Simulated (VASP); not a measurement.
Computed with PBEsol GGA, VASP's PBE PAW potentials (set 64) (plane waves; VASP 6.6.1).

VASP ran on this input.

### KPOINTS
```
Automatic mesh
0
Gamma
9 9 9
0 0 0
```

INCAR:
```
ALGO = Normal
EDIFF = 1E-7
ENCUT = 400
GGA = PS
ISIF = 2
ISMEAR = -5
LASPH = .TRUE.
LCHARG = .TRUE.
LMAXMIX = 4
LORBIT = 11
LREAL = .FALSE.
LWAVE = .FALSE.
NEDOS = 601
NELM = 100
PREC = Accurate
SYSTEM = SnS
```

File POSCAR:
```
SnS
5.7423720
  0.0000000000   0.5000000257   0.5000000257
  0.5000000257   0.0000000000   0.5000000257
  0.5000000257   0.5000000257   0.0000000000
Sn S
1 1
Cartesian
  0.5000000257   0.5000000257   0.5000000257
  0.0000000000   0.0000000000   0.0000000000
```

POTCAR, in this order: Sn_d S (PBE.64 set). Program: vasp_std.

Output

OSZICAR:
```
       N       E                     dE             d eps       ncg     rms          rms(c)
DAV:   1     0.111085962786E+03    0.11109E+03   -0.90233E+03  1018   0.160E+03
DAV:   2    -0.164408050818E+00   -0.11125E+03   -0.10926E+03  1136   0.352E+02
DAV:   3    -0.954515940379E+01   -0.93808E+01   -0.93392E+01  1202   0.928E+01
DAV:   4    -0.976416625318E+01   -0.21901E+00   -0.21896E+00  1118   0.162E+01
DAV:   5    -0.977079726497E+01   -0.66310E-02   -0.66310E-02  1362   0.266E+00    0.608E+00
DAV:   6    -0.951652689776E+01    0.25427E+00   -0.73576E-01  1416   0.637E+00    0.395E+00
DAV:   7    -0.951375643202E+01    0.27705E-02   -0.82290E-02  1082   0.164E+00    0.175E+00
DAV:   8    -0.951311971847E+01    0.63671E-03   -0.76377E-03  1112   0.888E-01    0.117E-01
DAV:   9    -0.951307093626E+01    0.48782E-04   -0.95910E-04  1412   0.255E-01    0.711E-02
DAV:  10    -0.951311258932E+01   -0.41653E-04   -0.10688E-04  1082   0.717E-02    0.169E-02
DAV:  11    -0.951311396739E+01   -0.13781E-05   -0.77636E-06  1252   0.305E-02    0.620E-03
DAV:  12    -0.951311398236E+01   -0.14967E-07   -0.45546E-07  1190   0.971E-03
   1 F= -.95131140E+01 E0= -.95131140E+01  d E =0.000000E+00
```

File OUTCAR:
```
------------------------ aborting loop because EDIFF is reached ----------------------------------------
  FORCE on cell =-STRESS in cart. coord.  units (eV):
  Direction    XX          YY          ZZ          XY          YZ          ZX
  --------------------------------------------------------------------------------------
  Total        0.0118806      0.0118806      0.0118806      0.0000000      0.0000000     -0.0000000
  in kB        0.4020995      0.4020995      0.4020995      0.0000000      0.0000000     -0.0000000
  external PRESSURE =       0.4020995 kB  Pullay stress =       0.0000000 kB
  volume of cell :       47.34
      direct lattice vectors                 reciprocal lattice vectors
     0.000000000  2.871186148  2.871186148    -0.174144056  0.174144056  0.174144056
     2.871186148  0.000000000  2.871186148     0.174144056 -0.174144056  0.174144056
     2.871186148  2.871186148  0.000000000     0.174144056  0.174144056 -0.174144056
  FREE ENERGIE OF THE ION-ELECTRON SYSTEM (eV)
  ---------------------------------------------------
  free  energy   TOTEN  =        -9.5131139824 eV

  energy  without entropy=       -9.5131139824  energy(sigma->0) =       -9.51311398

 total charge

# of ion       s       p       d       tot
------------------------------------------
    1        1.394   0.667  10.006  12.066
    2        1.358   2.285   0.000   3.643
--------------------------------------------------
tot          2.752   2.952  10.006  15.709
```
(Selected blocks of OUTCAR.)

OUTCAR:
```
 val. band max:        6.7829960060   @ k =  -0.3333   0.1111   0.0000

 cond. band min:       7.3964399406   @ k =  -0.3333   0.1111   0.0000


 Fermi energy:         6.8058060840

 k-point     1 :       0.0000    0.0000    0.0000
  band No.  band energies     occupation
      1     -14.6672      2.00000
      2     -14.6672      2.00000
      3     -14.6672      2.00000
      4     -14.6615      2.00000
      5     -14.6615      2.00000
      6      -7.3861      2.00000
      7       2.1091      2.00000
      8       4.1653      2.00000
      9       4.1653      2.00000
     10       4.1653      2.00000
     11      11.7666      0.00000
     12      11.7666      0.00000
     13      11.7666      0.00000
     14      12.6930      0.00000

 k-point     2 :       0.1111    0.0000    0.0000
  band No.  band energies     occupation
      1     -14.6668      2.00000
      2     -14.6661      2.00000
      3     -14.6661      2.00000
      4     -14.6614      2.00000
      5     -14.6614      2.00000
      6      -7.2796      2.00000
      7       1.4363      2.00000
      8       4.1800      2.00000
      9       4.1800      2.00000
     10       4.7319      2.00000
     11      10.7718      0.00000
     12      10.9731      0.00000
     13      10.9731      0.00000
     14      12.8728      0.00000

 k-point     3 :       0.2222    0.0000    0.0000
  band No.  band energies     occupation
      1     -14.6684      2.00000
      2     -14.6684      2.00000
      3     -14.6656      2.00000
      4     -14.6562      2.00000
      5     -14.6562      2.00000
      6      -6.9810      2.00000
      7       0.2661      2.00000
      8       4.2289      2.00000
      9       4.2289      2.00000
     10       5.5876      2.00000
     11       9.4418      0.00000
     12       9.7838      0.00000
     13       9.7838      0.00000
     14      13.0622      0.00000

 k-point     4 :       0.3333    0.0000    0.0000
  band No.  band energies     occupation
...
```

Unless said otherwise, spin-orbit coupling is left out, though it shifts the bands of the heavy elements here.

The structure comes from a computed database's SnS entry (Fm-3m); how it stands against other phases isn't given here. It was relaxed first.
